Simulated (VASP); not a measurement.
Four VASP jobs (plane waves, PAW):

A. PbTe (rock salt), 2 atoms, optB88-vdW, static run, 520 eV, 7×7×7 Γ-centred mesh
B. CuCl (zinc blende), 2 atoms, LDA, DFPT for ε, Born charges and Γ modes, 400 eV, 16×16×16 Γ-centred mesh
C. TiPbO₃ (space group P4mm), 5 atoms, PBEsol, DFPT for ε, Born charges and Γ modes, 520 eV, 7×7×6 Γ-centred mesh
D. RuAl (CsCl type), 2 atoms, PBEsol, static run, 520 eV, 12×12×12 Γ-centred mesh

Costs are core time on shared hosts, one run each; read them as rough ratios.

**Question.** Order them by core time, cheapest first.

**Answer.** D (8 core-seconds), A (60 core-seconds), B (8 core-minutes), C (50 core-minutes)
